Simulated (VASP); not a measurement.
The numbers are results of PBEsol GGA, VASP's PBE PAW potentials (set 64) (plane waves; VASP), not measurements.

Input for VASP

### INCAR
```
ALGO = Normal
EDIFF = 1E-6
EDIFFG = -0.005
ENCUT = 620
GGA = PS
IBRION = 2
ISIF = 4
ISMEAR = 0
LASPH = .TRUE.
LCHARG = .FALSE.
LREAL = .FALSE.
LWAVE = .FALSE.
NELM = 100
NSW = 40
PREC = Accurate
SIGMA = 0.05
SYSTEM = SiC
```

**POSCAR**
```
SiC
1.0
  1.4755793068  -2.5557784098   0.0000000000
  1.4755793068   2.5557784098   0.0000000000
  0.0000000000   0.0000000000   9.6610656387
Si C
4 4
Cartesian
  0.0000000000   0.0000000000   0.0029426447
  0.0000000000   0.0000000000   4.8334754640
  1.4755793068  -0.8519278405   7.2481462709
  1.4755793068   0.8519278405   2.4176134516
  0.0000000000   0.0000000000   7.8529353446
  0.0000000000   0.0000000000   3.0224025253
  1.4755793068  -0.8519278405   5.4318266934
  1.4755793068   0.8519278405   0.6012938740
```

**KPOINTS**
```
Automatic mesh
0
Gamma
9 9 3
0 0 0
```

POTCAR, in this order: Si C (PBE.64 set). Program: vasp_std.

The run wrote:

File OSZICAR:
```
       N       E                     dE             d eps       ncg     rms          rms(c)
DAV:   1     0.111677070922E+03    0.11168E+03   -0.17102E+04  1008   0.159E+03
DAV:   2    -0.637349532190E+02   -0.17541E+03   -0.16611E+03  1440   0.250E+02
DAV:   3    -0.713159427284E+02   -0.75810E+01   -0.75444E+01  1238   0.539E+01
DAV:   4    -0.714149815558E+02   -0.99039E-01   -0.98904E-01  1249   0.699E+00
DAV:   5    -0.714168565156E+02   -0.18750E-02   -0.18746E-02  1208   0.924E-01    0.205E+01
DAV:   6    -0.631679387453E+02    0.82489E+01   -0.24109E+01  1143   0.247E+01    0.943E+00
DAV:   7    -0.627189448208E+02    0.44899E+00   -0.24616E+00  1300   0.818E+00    0.365E+00
DAV:   8    -0.626675087843E+02    0.51436E-01   -0.14370E-01  1168   0.215E+00    0.794E-01
DAV:   9    -0.626636645920E+02    0.38442E-02   -0.11444E-02  1228   0.640E-01    0.157E-01
DAV:  10    -0.626638037808E+02   -0.13919E-03   -0.60596E-04  1219   0.154E-01    0.621E-02
DAV:  11    -0.626638090713E+02   -0.52905E-05   -0.31715E-05  1244   0.453E-02    0.133E-02
DAV:  12    -0.626638085290E+02    0.54229E-06   -0.63696E-06  1213   0.126E-02
   1 F= -.62663809E+02 E0= -.62663809E+02  d E =-.626638E+02
       N       E                     dE             d eps       ncg     rms          rms(c)
DAV:   1    -0.626638629661E+02   -0.53895E-04   -0.19508E-02  1128   0.949E-01    0.907E-02
DAV:   2    -0.626637634608E+02    0.99505E-04   -0.10422E-03  1248   0.226E-01    0.501E-02
DAV:   3    -0.626636675323E+02    0.95928E-04   -0.15802E-04  1247   0.871E-02    0.137E-02
DAV:   4    -0.626636635273E+02    0.40050E-05   -0.38911E-05  1249   0.399E-02    0.818E-03
DAV:   5    -0.626636632921E+02    0.23517E-06   -0.36176E-06  1009   0.136E-02
   2 F= -.62663663E+02 E0= -.62663663E+02  d E =0.145237E-03
       N       E                     dE             d eps       ncg     rms          rms(c)
DAV:   1    -0.626639910427E+02   -0.32752E-03   -0.69967E-03  1118   0.568E-01    0.539E-02
DAV:   2    -0.626639535948E+02    0.37448E-04   -0.36913E-04  1248   0.135E-01    0.300E-02
DAV:   3    -0.626639189319E+02    0.34663E-04   -0.57960E-05  1242   0.528E-02    0.804E-03
DAV:   4    -0.626639176860E+02    0.12459E-05   -0.14071E-05  1238   0.239E-02    0.490E-03
DAV:   5    -0.626639176239E+02    0.62120E-07   -0.11027E-06   664   0.785E-03
   3 F= -.62663918E+02 E0= -.62663918E+02  d E =-.109095E-03
       N       E                     dE             d eps       ncg     rms          rms(c)
DAV:   1    -0.626639257650E+02   -0.80790E-05   -0.22665E-03  1028   0.350E-01    0.132E-02
DAV:   2    -0.626639275863E+02   -0.18213E-05   -0.39763E-05  1270   0.418E-02    0.708E-03
DAV:   3    -0.626639264036E+02    0.11827E-05   -0.16871E-06   889   0.965E-03    0.351E-03
DAV:   4    -0.626639261927E+02    0.21094E-06   -0.15159E-06   634   0.792E-03
   4 F= -.62663926E+02 E0= -.62663926E+02  d E =-.856879E-05
       N       E                     dE             d eps       ncg     rms          rms(c)
DAV:   1    -0.626639322185E+02   -0.58149E-05   -0.34944E-04  1038   0.137E-01    0.500E-03
DAV:   2    -0.626639324317E+02   -0.21317E-06   -0.56656E-06  1257   0.160E-02
   5 F= -.62663932E+02 E0= -.62663932E+02  d E =-.148078E-04
```

### OUTCAR
```
------------------------ aborting loop because EDIFF is reached ----------------------------------------
  FORCE on cell =-STRESS in cart. coord.  units (eV):
  Direction    XX          YY          ZZ          XY          YZ          ZX
  --------------------------------------------------------------------------------------
  Total       16.3812451     16.3812463     16.3496648      0.0000000      0.0000000      0.0000000
  in kB      360.1776073    360.1776344    359.4832462      0.0000000      0.0000000      0.0000000
  external PRESSURE =     359.9461626 kB  Pullay stress =       0.0000000 kB
  volume of cell :       72.87
      direct lattice vectors                 reciprocal lattice vectors
     1.475931402 -2.556388273  0.000000000     0.338769132 -0.195588442  0.000000000
     1.475931402  2.556388273  0.000000000     0.338769132  0.195588442  0.000000000
     0.000000000  0.000000000  9.656456678    -0.000000000  0.000000000  0.103557654
  FREE ENERGIE OF THE ION-ELECTRON SYSTEM (eV)
  ---------------------------------------------------
  free  energy   TOTEN  =       -62.6639324317 eV

  energy  without entropy=      -62.6639324317  energy(sigma->0) =      -62.66393243

 reached required accuracy - stopping structural energy minimisation
```
(Selected blocks of OUTCAR.)

File CONTCAR:
```
SiC
   1.00000000000000
     1.4759314021000136   -2.5563882729003344    0.0000000000000000
     1.4759314021000136    2.5563882729003344    0.0000000000000000
     0.0000000000000000    0.0000000000000000    9.6564566778376619
  Si              C
     4     4
Direct
     0.0000000000000000    0.0000000000000000    0.0004097119602028
     0.0000000000000000    0.0000000000000000    0.5004097119602028
     0.6666669999999968    0.3333330000000032    0.7501595193610507
     0.3333330000000032    0.6666669999999968    0.2501595193610509
     0.0000000000000000    0.0000000000000000    0.8128334778052375
     0.0000000000000000    0.0000000000000000    0.3128334778052375
     0.6666669999999968    0.3333330000000032    0.5622272908735099
     0.3333330000000032    0.6666669999999968    0.0622272908735099
```

The compound is SiC in the 4h structure. This cell is one point of a volume scan, at 0.88 of the reference volume. Symmetry was kept, so distortions that lower it aren't found.
